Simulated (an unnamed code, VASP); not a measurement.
**Cross-check of W2N between VASP and the unnamed code**

One calculation is typed for both programs; each brings its own data sets. How far apart do they land? Of the first pair: The structure shown is the start of the unnamed-code relaxation below; VASP solves that cell, so the two are compared at the walk's first step.

Method: plane waves, with VASP 6.6.1 beside it; PBE, in the unnamed code.

**1. Starting point**

The cell holds 3 atoms: 1 N and 2 W. Cell: a = 2.900 Å, b = 2.900 Å, c = 28.600 Å, α = 90.0°, β = 90.0°, γ = 120.0°. Vacuum lies along c. The height across the vacuum is the one that the program set for its solve, not the one typed.

**2. The unnamed code: relaxation, PBE**

The unnamed code runs on its PAW soft_1 files.

The two programs are compared at the cell with which this relaxation starts, whose forces are those of its first step.

Contents of input.yaml:

```yaml
crystal:
  lattice:
    - [2.9, 0.0, 0.0]
    - [-1.45, 2.51147, 0.0]
    - [0.0, 0.0, 20.0]
  atoms:
    - { symbol: "N", position: [0.0, 0.0, 0.5] }
    - { symbol: W, position: [0.333333, 0.666667, 0.56] }
    - { symbol: W, position: [0.666667, 0.333333, 0.44] }
  periodic: [true, true, false]
kpoints:
  mp_grid: { grid: [9, 9, 1] }
hamiltonian:
  xc: pbe
  pseudopotentials: { kind: paw, paw: { folder: soft_1 } }
scf:
  occupations: { method: gaussian, width: 0.1 }
output:
  forces: true
  stress: true
  eigenvalues: true
relax:
  adjacent_minimum: "off"
  f_tol: 0.05
  max_steps: 80
  cell: { stress_2d_tol: 0.02 }
```

Started as:

```sh
$ dft run input.yaml --threads 4 --pin off --max-ram 16384MiB --backend cpu --events-out ev --progress --plain --runs-dir out
```

Numbers of over 12 decimals in the logs are rounded to 6 here.

Output:

```text
Warning: crystal.periodic: the lattice vector that does not repeat stood 0.000° off the slab's normal, 20.000 Å along it as the deck builds it. The run solves the slab on a vector along the normal, 28.600 Å long, with every atom where it was (on the deck's vector they left 17.60 Å outside them, and the widest stretch free of ions among them is 1.20 Å). A fractional position that the run reports is one of the run's ce [...]
Warning: the atoms were moved onto the symmetric positions of the space group found under crystal.symmetry.tolerance 1.0e-5 (fractional; no operation is sought that the atoms, as they stand in a round, miss by more than twice it, and no atom is moved by as much as it), and the run uses the moved positions. Before a round's move an operation carried an atom to 2.90e-6 Å from where it should land, the largest such dist [...]
[...]
Initial wavefunctions: pseudopotential atomic-orbital guess (no wavefunctions were taken with the density)
iter 1 solved again at ethr=9.18e-8 eV; its pass at ethr=3.10e-3 eV (dr2=3.03e-5 eV) is discarded
SCF iter   1: F=—  HF=-21152.981572 eV  |F-HF|=—  |Δ(HF+E_count)|=         —  Δρ=1.11e-4  dr2=3.08e-6  ethr=9.18e-8  ⟨swp⟩=7.8  Hψ=3506  notcnv=0
SCF iter   2: F=—  HF=-21152.981693 eV  |F-HF|=—  |Δ(HF+E_count)|=   1.21e-4  Δρ=2.32e-5  dr2=7.84e-7  ethr=9.35e-9  ⟨swp⟩=3.7  Hψ=592  notcnv=0
SCF iter   3: F=—  HF=-21152.981693 eV  |F-HF|=—  |Δ(HF+E_count)|=   1.41e-7  Δρ=5.87e-6  dr2=6.61e-8  ethr=2.38e-9  ⟨swp⟩=3.8  Hψ=505  notcnv=0
SCF iter   4: F=—  HF=-21152.981693 eV  |F-HF|=—  |Δ(HF+E_count)|=   8.02e-9  Δρ=9.51e-7  dr2=1.41e-9  ethr=2.00e-10  ⟨swp⟩=4.0  Hψ=608  notcnv=0
SCF iter   5: F=—  HF=-21152.981693 eV  |F-HF|=—  |Δ(HF+E_count)|=   1.46e-8  Δρ=2.00e-7  dr2=1.39e-10  ethr=4.26e-12  ⟨swp⟩=3.8  Hψ=633  notcnv=0
SCF iter   6: F=—  HF=-21152.981693 eV  |F-HF|=—  |Δ(HF+E_count)|=   2.74e-9  Δρ=5.94e-8  dr2=1.33e-11  ethr=1.00e-12  ⟨swp⟩=2.9  Hψ=413  notcnv=0
SCF iter   7: F=—  HF=-21152.981693 eV  |F-HF|=—  |Δ(HF+E_count)|=  1.02e-10  Δρ=1.82e-8  dr2=3.19e-12  ethr=1.00e-12  ⟨swp⟩=14.5  Hψ=1926  notcnv=0
SCF iter   8: F=-21152.981693 eV  HF=-21152.981693 eV  |F-HF|=1.09e-11  |Δ(HF+E_count)|=    0.00e0  Δρ=3.79e-9  dr2=8.31e-14  ethr=1.00e-12  ⟨swp⟩=8.2  Hψ=1250  notcnv=0
SCF 7 converged in 8 iterations: F = -21152.981693 eV  dr2 = 8.31e-14
relax step   7: F+E_penalty+E_count = -21152.98169284 eV  Δ(F+E_penalty+E_count) = +2.711e-3 eV  max|allowed force component| = 6.248e-4 eV/Å  Δτ_max = 0.0000 Å  P = -0.058 N/m  Ω = 192.004 Å³  fix = [c, alpha, beta]  reactions: c -0.000 N/m  stress off target by 5.78e-2 N/m on what of the cell is left free  SCF on the basis re-selected at this cell (its energy is not comparable with the rows above)  (8 SCF iters)
[...]
relax step   8: F+E_penalty+E_count = -21152.98171360 eV  Δ(F+E_penalty+E_count) = -2.076e-5 eV  max|allowed force component| = 1.018e-4 eV/Å  Δτ_max = 0.0003 Å  P = -0.001 N/m  Ω = 191.941 Å³  energy of the carried Pulay correction = +1.659e-5 eV  fix = [c, alpha, beta]  reactions: c -0.000 N/m  (5 SCF iters, dr2 threshold 5.43e-9 eV, accepted)
[...]
relax step   9: F+E_penalty+E_count = -21152.98171008 eV  Δ(F+E_penalty+E_count) = +3.521e-6 eV  max|allowed force component| = 9.214e-5 eV/Å  Δτ_max = 0.0000 Å  P = -0.001 N/m  Ω = 191.941 Å³  fix = [c, alpha, beta]  reactions: c -0.000 N/m  stress off target by 8.84e-4 N/m on what of the cell is left free  SCF on the basis re-selected at this cell (its energy is not comparable with the rows above)  (5 SCF iters)
basis re-selected at this cell: Δ(F+E_penalty+E_count) = +3.521e-6 eV, ΔP = -0.000 N/m vs the last step (what re-selecting the basis moved, of the pressure what is left beyond the Pulay correction that the steps carried, after the strain that the cell walked since its last selection, with what the two solves' SCF thresholds leave and, on support functions, any second-order correction that the steps lacked; it is no m [...]
SCF converged after 5 iterations
Free energy (F): -21152.981710 eV
Harris-Foulkes:  -21152.981710 eV  (|F-HF|=5.46e-11)
Internal energy: -21152.968921 eV  (E = F + TS)
E sigma→0 (E₀):  -21152.975316 eV
Entropy (-TS):   -0.012789 eV (-4.263 meV/atom)
Fermi energy:    -5.353171 eV
--- Per-component energies (eV) ---
  E_band       = -1032.249406
  E_kinetic    = 969.698984
  E_local      = -82365.300616  (includes V_loc(G=0)·N_el)
  E_nonlocal   = -15.218545
  E_hartree    = 40628.522558
  E_xc         = -591.833975
  E_vxc        = -534.098207  (∫ρ·V_xc dr)
  E_paw        = -17283.354040  (= ΣΔE_a)
  E_vpaw       = -344.377254  (= ΣTr[D̂ρ^β])
  E_aug_tail   = 0.001107  (compensation charges beyond the density's cutoff)
  E_ewald      = 37504.515606
  E_smearing   = -0.012789  (= −TS)
  E_closure    = 0.000000  (closes the sum)
  Σ components = -21152.981710   (vs F -21152.981710, Δ=0.00e0)
--- Forces (eV/Å), atoms counted from 1 ---
  atom   1  N      0.00000000     0.00000000     0.00000000
  atom   2  W      0.00000000     0.00000000    -0.00009214
  atom   3  W     -0.00000000    -0.00000000     0.00009214
  max |Σ_I F_I| component: 3.30e-31 eV/Å
--- 2D stress c σ (N/m, compression-positive) ---
       -0.000884       0.000000       0.000000
        0.000000      -0.000884       0.000000
        0.000000       0.000000      -0.000000
  P = ½ c Tr σ = -0.0009 N/m
--- Band table (eV; the first three rows and the last of 12) ---
  k-point 0: bands = ["-79.9124", "-79.9041", "-44.5329", "-44.3038", "-43.4732", "-43.4732", "-43.4659", "-43.4659", "-23.1769", "-14.5882", "-10.6286", "-9.9732", "-9.9732", "-6.6971", "-6.5433", "-6.3702", "-6.3003", "-6.3003", "-4.6035", "-4.6035", "-3.6463"]
  k-point 1: bands = ["-79.9009", "-79.8930", "-44.5052", "-44.2878", "-43.6143", "-43.6034", "-43.5071", "-43.4948", "-23.0149", "-14.1825", "-10.7969", "-10.0945", "-9.9868", "-7.5144", "-6.7388", "-6.4233", "-5.8275", "-5.7719", "-4.9837", "-4.6451", "-3.4180"]
  k-point 2: bands = ["-79.8716", "-79.8650", "-44.4355", "-44.2488", "-43.9590", "-43.9397", "-43.5897", "-43.5696", "-22.6113", "-13.3537", "-12.1479", "-10.1383", "-9.4838", "-7.8903", "-7.2945", "-6.5826", "-5.2856", "-4.8341", "-4.4905", "-4.1407", "-3.3066"]
  k-point 11: bands = ["-79.7989", "-79.7989", "-44.3100", "-44.2685", "-44.2685", "-44.2536", "-44.1698", "-44.1698", "-21.5696", "-13.1685", "-13.1685", "-12.3619", "-6.9662", "-6.9033", "-6.9033", "-6.6300", "-4.5935", "-4.5935", "-3.0106", "-3.0106", "-2.2243"]
--- Relaxed structure (7 steps of the walk, 7 accepted, 2 SCFs on fresh bases) ---
  F+E_penalty+E_count = -21152.98171008 eV   max|allowed force component| = 9.214e-5 eV/Å   (the final SCF, on the basis selected at the relaxed cell)
  cell:  # Å, volume = 191.9412 Å³
    - [2.783785, 0, 0]
    - [-1.391893, 2.410829, 0]
    - [0, 0, 28.6]
  atoms:
    - { symbol: N, position: [0, 0, 0.349650] }
    - { symbol: W, position: [0.333333, 0.666667, 0.400292] }
    - { symbol: W, position: [0.666667, 0.333333, 0.299008] }
```

Elapsed: 13 s, on 4 threads of Arm Neoverse V1, shared host; peak memory 0.39 GiB.

The column dr2 measures how far the density is from self-consistency, as an energy; F and HF (Harris–Foulkes) agree once it is small.

**3. VASP: single point, PBE, start cell, pair 1**

The same cell, functional, mesh and smearing now go to VASP, with its own data sets.

Lines of VASP's logs that name or quote its potential files are left out.

Contents of INCAR:

```
SYSTEM = W2N
PREC = Accurate
ENCUT = 520
EDIFF = 1E-06
NELM = 120
ISMEAR = 0
SIGMA = 0.1
LREAL = .FALSE.
ALGO = Normal
GGA = PE
NBANDS = 14
LASPH = .TRUE.
LORBIT = 11
LWAVE = .FALSE.
LCHARG = .FALSE.
ISIF = 2
LDIPOL = .TRUE.
IDIPOL = 3
DIPOL = 0.5 0.5 0.35
LVHAR = .TRUE.
GGA_COMPAT = .FALSE.
NELMDL = -8
KPAR = 2
```

Contents of POSCAR:

```
W2N
1.0
    2.8999980000      0.0000000000      0.0000000000
   -1.4499990000      2.5114720000      0.0000000000
    0.0000000000      0.0000000000     28.6000000000
N W
1 2
Direct
    0.0000000000      0.0000000000      0.3496503497
    0.3333333997      0.6666667994      0.3916083916
    0.6666666003      0.3333332006      0.3076923077
```

Contents of KPOINTS:

```
Automatic mesh
0
Gamma
9 9 1
0 0 0
```

The projector-augmented-wave data sets are N and W (PBE family, release 64).

Started as:

```sh
$ mpirun -np 2 vasp_std
```

Output:

```text
[banner, memory and clock lines left out]
running    2 mpi-ranks, on    1 nodes
 distrk:  each k-point on    1 cores,    2 groups
 distr:  one band on    1 cores,    1 groups

 POSCAR found type information on POSCAR N W
 POSCAR found :  2 types and       3 ions
 LDA part: xc-table for (Slater+PW92), standard interpolation
 POSCAR, INCAR and KPOINTS ok, starting setup
 FFT: planning ... GRIDC
 FFT: planning ... GRID_SOFT
 FFT: planning ... GRID
 WAVECAR not read
 entering main loop
       N       E                     dE             d eps       ncg     rms          rms(c)
DAV:   1     0.125986035678E+03    0.12599E+03   -0.55847E+03   336   0.851E+02
DAV:   2    -0.174947047185E+02   -0.14348E+03   -0.13677E+03   584   0.196E+02
DAV:   3    -0.341003068369E+02   -0.16606E+02   -0.16222E+02   456   0.814E+01
DAV:   4    -0.346768731607E+02   -0.57657E+00   -0.56458E+00   462   0.177E+01
DAV:   5    -0.346951608281E+02   -0.18288E-01   -0.18236E-01   510   0.235E+00
DAV:   6    -0.346955515865E+02   -0.39076E-03   -0.39062E-03   506   0.328E-01
DAV:   7    -0.346955616812E+02   -0.10095E-04   -0.10094E-04   508   0.395E-02
DAV:   8    -0.346955617733E+02   -0.92015E-07   -0.91746E-07   398   0.387E-03    0.393E+01
DAV:   9    -0.312879728399E+02    0.34076E+01   -0.16305E+01   448   0.288E+01    0.166E+01
DAV:  10    -0.309975415475E+02    0.29043E+00   -0.26878E+00   416   0.136E+01    0.851E+00
DAV:  11    -0.309051295046E+02    0.92412E-01   -0.41103E-01   480   0.559E+00    0.151E+00
DAV:  12    -0.308956185042E+02    0.95110E-02   -0.54035E-02   442   0.161E+00    0.603E-01
DAV:  13    -0.308948053144E+02    0.81319E-03   -0.56367E-03   492   0.589E-01    0.124E-01
DAV:  14    -0.308946902196E+02    0.11509E-03   -0.52717E-04   454   0.192E-01    0.554E-02
[...]
DAV:  18    -0.308947421307E+02   -0.55551E-04   -0.11720E-05   426   0.142E-02    0.174E-03
DAV:  19    -0.308947594087E+02   -0.17278E-04   -0.13957E-06   380   0.609E-03    0.277E-03
DAV:  20    -0.308947811620E+02   -0.21753E-04   -0.13472E-06   326   0.393E-03    0.522E-04
DAV:  21    -0.308947886469E+02   -0.74850E-05   -0.28478E-07   270   0.261E-03    0.135E-03
DAV:  22    -0.308947941733E+02   -0.55264E-05   -0.29177E-07   280   0.241E-03    0.261E-04
DAV:  23    -0.308947958422E+02   -0.16689E-05   -0.30879E-08   198   0.869E-04    0.243E-04
DAV:  24    -0.308947977713E+02   -0.19292E-05   -0.56229E-08   216   0.747E-04    0.260E-04
DAV:  25    -0.308947985806E+02   -0.80925E-06   -0.28350E-08   198   0.607E-04
   1 F= -.30894799E+02 E0= -.30890971E+02  d E =-.765446E-02
```

From OUTCAR (step 3):

```text
ion  position               nearest neighbor table
   1  0.000  0.000  0.350-   2 2.06   2 2.06   3 2.06   3 2.06   2 2.06   3 2.06
   2  0.333  0.667  0.392-   1 2.06   1 2.06   1 2.06   3 2.93   3 2.93   3 2.93
   3  0.667  0.333  0.308-   1 2.06   1 2.06   1 2.06   2 2.93   2 2.93   2 2.93

  LATTYP: Found a hexagonal cell.
 ALAT       =     2.8999980000
 C/A-ratio  =     9.8620757669

 Subroutine GETGRP returns: Found 12 space group operations
 (whereof  6 operations were pure point group operations)

The static configuration has the point symmetry C_3v.
 The point group associated with its full space group is D_3d.

 Found     12 irreducible k-points:

   k-points           NKPTS =     12   k-points in BZ     NKDIM =     12   number of bands    NBANDS=     14

   dimension x,y,z NGX =    24 NGY =   24 NGZ =  216
   dimension x,y,z NGXF=    48 NGYF=   48 NGZF=  432

   ENCUT  =  520.0 eV  38.22 Ry    6.18 a.u.   5.39  5.39 53.18*2*pi/ulx,y,z

   NELECT =      17.0000    total number of electrons

 k-points in reciprocal lattice and weights: Automatic mesh
   0.00000000  0.00000000  0.00000000       0.012
   0.11111111  0.00000000  0.00000000       0.074
   0.22222222 -0.00000000  0.00000000       0.074
   0.33333333 -0.00000000  0.00000000       0.074
   0.44444444 -0.00000000  0.00000000       0.074
   0.11111111  0.11111111  0.00000000       0.074
   0.22222222  0.11111111  0.00000000       0.148
   0.33333333  0.11111111  0.00000000       0.148
   0.44444444  0.11111111  0.00000000       0.074
   0.22222222  0.22222222  0.00000000       0.074
   0.33333333  0.22222222  0.00000000       0.148
   0.33333333  0.33333333  0.00000000       0.025

 dipolmoment           0.000000      0.000000      0.000000 electrons x Angstroem

 average (electrostatic) potential at core
       1 -74.4365       2 -49.1073       3 -49.1073

 E-fermi :  -2.6376

 k-point     1 :       0.0000    0.0000    0.0000
  band No.  band energies     occupation
    ...
      5      -6.4884      2.00000
      6      -4.5096      2.00000
      7      -4.3018      2.00000
      8      -4.3018      2.00000
      9      -4.0025      2.00000
     10      -2.3254      0.00001
     11      -2.3254      0.00001
     12      -2.1444      0.00000
     13      -1.5843      0.00000
     14      -1.5843      0.00000

 k-point     2 :       0.1111    0.0000    0.0000
  band No.  band energies     occupation
    ...
      6      -5.0652      2.00000
      7      -4.5295      2.00000
      8      -4.0657      2.00000
      9      -3.9427      2.00000
     10      -2.6511      1.15036
     11      -2.5173      0.08884
     12      -1.8798      0.00000
     13      -1.1017      0.00000
     14      -0.4218      0.00000

 k-point     3 :       0.2222   -0.0000    0.0000
  band No.  band energies     occupation
    ...
      5      -6.5761      2.00000
      6      -5.2548      2.00000
      7      -5.0163      2.00000
      8      -3.3514      2.00000
      9      -3.0409      2.00000
     10      -2.5124      0.07652
     11      -2.0902      0.00000
     12      -1.7077      0.00000
     13      -0.6243      0.00000
     14       1.0194      0.00000

  Total        1.5554882      1.5554882      6.6476280      0.0000000      0.0000000      0.0000000
  in kB       11.9642428     11.9642434     51.1311098      0.0000000      0.0000000      0.0000000
  external PRESSURE =      25.0198653 kB  Pullay stress =       0.0000000 kB

  energy-cutoff  :      520.00
  volume of cell :      208.30
      direct lattice vectors                 reciprocal lattice vectors
     2.899998000  0.000000000  0.000000000     0.344827824  0.199086432  0.000000000
    -1.449999000  2.511472000  0.000000000     0.000000000  0.398172864  0.000000000
     0.000000000  0.000000000 28.600000000     0.000000000  0.000000000  0.034965035

 POSITION                                       TOTAL-FORCE (eV/Angst)
 -----------------------------------------------------------------------------------
      0.00000      0.00000     10.00000        -0.000000      0.000000     -0.000000
      0.00000      1.67432     11.20000         0.000000      0.000000      2.782738
      1.45000      0.83716      8.80000        -0.000000      0.000000     -2.782738
 -----------------------------------------------------------------------------------
    total drift:                               -0.000000     -0.000000      0.000004

  FREE ENERGIE OF THE ION-ELECTRON SYSTEM (eV)
  ---------------------------------------------------
  free  energy   TOTEN  =       -30.8947985806 eV

  energy  without entropy=      -30.8871441215  energy(sigma->0) =      -30.89097135

 vacuum level on the upper side and lower side of the slab         2.525         2.525

 total charge
# of ion       s       p       d       tot
------------------------------------------
    1        1.251   2.577   0.000   3.828
    2        0.586   0.706   4.255   5.547
    3        0.586   0.706   4.255   5.547
--------------------------------------------------
tot          2.422   3.989   8.509  14.921

[... 3 further parts left out ...]
```

This run has no spin polarisation, so a moment on W, if there is one, isn't seen. Its electron count is odd, so without a moment it is a metal by construction.

**4. Comparison**

Known differences besides the potentials themselves: the unnamed code cuts the interaction across the vacuum, VASP repeats the sheet with a dipole correction (LDIPOL); the data sets hold 33 valence electrons in the unnamed code (on its PAW soft_1 files) and 17 in VASP; the unnamed code takes its cutoff from its data sets, VASP runs at 520 eV. Total energies have different zeros and are not compared.

Forces (eV/Å; atoms numbered as in POSCAR):

```tsv
atom	unnamed code x, y, z	VASP x, y, z
N1	0.000, 0.000, 0.000	0.000, 0.000, 0.000
W2	0.000, 0.000, 2.752	0.000, 0.000, 2.783
W3	0.000, 0.000, -2.752	0.000, 0.000, -2.783
```

The forces differ by 14 meV/Å r.m.s., which is 1.1 % of the r.m.s. force of 1.312 eV/Å (both taken over all components). Where the cell holds vacuum, a pressure given here is an average over it and none of the material.

**5. The unnamed code: relaxation, PBE**

This run makes the geometry at which the two programs are then compared.

The structure compared here is the end of the unnamed-code relaxation.

This is the run of step 2 again, met here at its other cell.

**6. VASP: single point, PBE, relaxed cell, pair 2**

The same cell, functional, mesh and smearing now go to VASP, with its own data sets.

INCAR is that of step 3.

Contents of POSCAR:

```
W2N
1.0
    2.7837854060      0.0000000000      0.0000000000
   -1.3918927030      2.4108288803      0.0000000000
    0.0000000000      0.0000000000     28.6000000000
N W
1 2
Direct
    0.0000000000      0.0000000000      0.3496503497
    0.3333333333      0.6666666667      0.4002922194
    0.6666666667      0.3333333333      0.2990084799
```

KPOINTS is that of step 3.

Started as:

```sh
$ mpirun -np 2 vasp_std
```

Output:

```text
[... set-up lines as in an earlier step ...]
 entering main loop
       N       E                     dE             d eps       ncg     rms          rms(c)
DAV:   1     0.119040611707E+03    0.11904E+03   -0.54903E+03   336   0.851E+02
DAV:   2    -0.178622787465E+02   -0.13690E+03   -0.12928E+03   582   0.190E+02
DAV:   3    -0.345179211020E+02   -0.16656E+02   -0.16228E+02   496   0.811E+01
DAV:   4    -0.351032592983E+02   -0.58534E+00   -0.56816E+00   478   0.171E+01
[...]
DAV:  23    -0.315135582946E+02   -0.19204E-05   -0.51626E-08   198   0.146E-03    0.491E-04
DAV:  24    -0.315135603411E+02   -0.20464E-05   -0.62914E-08   210   0.112E-03    0.200E-04
DAV:  25    -0.315135610877E+02   -0.74664E-06   -0.23682E-08   192   0.530E-04
   1 F= -.31513561E+02 E0= -.31506935E+02  d E =-.132530E-01
```

From OUTCAR (step 6):

```text
  Total       -0.5593587     -0.5593587     -0.0895649      0.0000000     -0.0000000      0.0000000
  in kB       -4.6690964     -4.6690964     -0.7476192      0.0000000     -0.0000000      0.0000000
  external PRESSURE =      -3.3619374 kB  Pullay stress =       0.0000000 kB

 POSITION                                       TOTAL-FORCE (eV/Angst)
 -----------------------------------------------------------------------------------
      0.00000      0.00000     10.00000         0.000000      0.000000      0.000000
     -0.00000      1.60722     11.44836        -0.000000      0.000000     -0.020903
      1.39189      0.80361      8.55164         0.000000     -0.000000      0.020903
 -----------------------------------------------------------------------------------
    total drift:                                0.000000      0.000000     -0.000003

  FREE ENERGIE OF THE ION-ELECTRON SYSTEM (eV)
  ---------------------------------------------------
  free  energy   TOTEN  =       -31.5135610877 eV

  energy  without entropy=      -31.5003080472  energy(sigma->0) =      -31.50693457

[... 1 part as in an earlier step ...]

[... 2 further parts left out ...]
[key lines of the parts left out:]
E-fermi :  -2.6484
```

The run ends at a pressure of -0.34 GPa, with forces up to 0.021 eV/Å.

**7. Side by side**

What differs besides the data sets and the points named for the pairs above, as far as they apply: the data sets hold 33 valence electrons in the unnamed code (on its PAW soft_1 files) and 17 in VASP. Total energies have different zeros and are not compared.

The largest component of a force difference here is 21 meV/Å. Where the cell holds vacuum, a pressure given here is an average over it and none of the material.

[end of part 1 of 2]

[Lines on the potential files, build, host, timing and source positions are cut from VASP's logs without a mark.]

[Logs are printed without paths, hosts, clocks, repeated set-up lines and the standing remarks that a program may print on its own settings, such as how far it seeks lower states.]

[Hosts, paths, dates, database ids (printed as entryN), source tags and the programs' standing remarks are cut or masked in the printed files.]

[VASP runs that did not converge can be left out without a line of their own.]
